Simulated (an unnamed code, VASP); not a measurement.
**BePtC3 in VASP and in the unnamed code**

```
Be Pt C
1.0
     3.60830    0.00000    0.00000
     0.00000    3.60830    0.00000
     0.00000    0.00000    3.60830
Be Pt C
1 1 3
Direct
  0.50000 0.50000 0.50000
  0.00000 0.00000 0.00000
  0.50000 0.50000 0.00000
  0.00000 0.50000 0.50000
  0.50000 0.00000 0.50000
```

Change from the starting cell: species swapped into the Rb3AuO type (Pm-3m, No. 221).

Alike in both runs: functional PBE; k mesh 6 × 6 × 6; occupations gaussian, width 0.1 eV; no spin polarisation.

The unnamed code relaxed the structure, and its values are those at the end. VASP's run is a single point on that final structure, the one shown.

|  | VASP | unnamed code |
| --- | --- | --- |
| version | VASP 6.6.1 | unnamed code |
| potentials or method | VASP PAW PBE potentials, release 64 (Be, Pt, C) | scalar-relativistic, plane waves, PAW |
| plane-wave cutoff (eV) | 520 | 420 |
| valence electrons in the cell | 24 | 32 |

|  | VASP | unnamed code | unnamed code less VASP |
| --- | --- | --- | --- |
| gap on the k mesh at the Fermi level (eV) | none | none | - |
| pressure (GPa) | 0.3 | 0.3 | +0.01 |

A gap of «none» marks a metal or a gap that the smearing closes. The two sets of potentials don't hold the same shells in valence.

The runs have no spin-orbit coupling, so splittings on Pt are missing.

Time and hardware:

|  | VASP | unnamed code |
| --- | --- | --- |
| wall time | not given | 3.3 s |
| run on | 1 core | 1 thread |
| processor | Intel Xeon 6975P-C (Granite Rapids) | Intel Xeon Platinum 8259CL (Skylake/Cascade Lake) |
| launch command | `mpirun -np 1 vasp_std > vasp.out` | `dft run input.yaml --threads 1 --pin off --max-ram 2048MiB --backend cpu --events-out ev --progress --plain --runs-dir out` |

Each time is that of a single run on a shared host, so it is rough. The unnamed code's time covers its whole relaxation, of 2 steps. The unnamed code was a development build. These times show the scale of the cost.
